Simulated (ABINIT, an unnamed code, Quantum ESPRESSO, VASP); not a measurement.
**TlCl (Fm-3m, 2 atoms in the cell) computed with different codes at matched settings**

Self-consistent single point.

```yaml
crystal:
  lattice:
    - [0.00000, 3.21955, 3.21955]
    - [3.21955, 0.00000, 3.21955]
    - [3.21955, 3.21955, 0.00000]
  atoms:
    - { symbol: Tl, position: [0.00000, 0.00000, 0.00000] }
    - { symbol: Cl, position: [0.50000, 0.50000, 0.50000] }
```

Shared settings, as the unnamed code writes them: kpoints.mp_grid.grid = 5 5 5; magnetization.spin_orbit = true; scf.occupations.method = fermi_dirac; scf.occupations.width = 0.0007 Ry. Potentials and cutoffs stand in the table.

```json
[
 {"code": "ABINIT", "model": "LDA (PW92), spin-orbit coupling, PAW (JTH v2.0 LDA PAW)", "pressure (GPa)": "-2.95", "gap on the mesh (eV)": "2.577", "cutoff": "26 Ha"},
 {"code": "unnamed code", "model": "LDA (PW92) with spin-orbit coupling, default PAW files made with PBE", "pressure (GPa)": "-2.75", "gap on the mesh (eV)": "2.523", "cutoff": "30.9 Ry"},
 {"code": "VASP", "model": "LDA (PZ), spin-orbit coupling, VASP's LDA PAW potentials (set 64)", "pressure (GPa)": "–", "gap on the mesh (eV)": "2.564", "cutoff": "300 eV"},
 {"code": "Quantum ESPRESSO", "model": "LDA (PZ), spin-orbit coupling, PseudoDojo fully relativistic norm-conserving (PBE) pseudopotentials", "pressure (GPa)": "-2.70", "gap on the mesh (eV)": "2.516", "cutoff": "65 Ry"}
]
```

A dash marks a value that a program does not give, or that is left out as unsure.

Gaps are read on the mesh.

The spread over the programs that give each value: pressure within 0.25 GPa; gap on the mesh within 0.061 eV.

The unnamed code's pressure is given at a fixed set of plane waves, as the other plane-wave codes print theirs. The same LDA comes in different parametrisations, which differ slightly.

VASP's run is marked for a possible Pulay error in its stress at this cutoff; no cutoff test was made.

The starting cell comes from a database of computed structures (which also holds hypothetical and non-ambient phases and stackings), without a prior relaxation at this level.

Left out of this page: Elk and FLEUR (with a known weakness of the program).

Keys are those of the unnamed code.
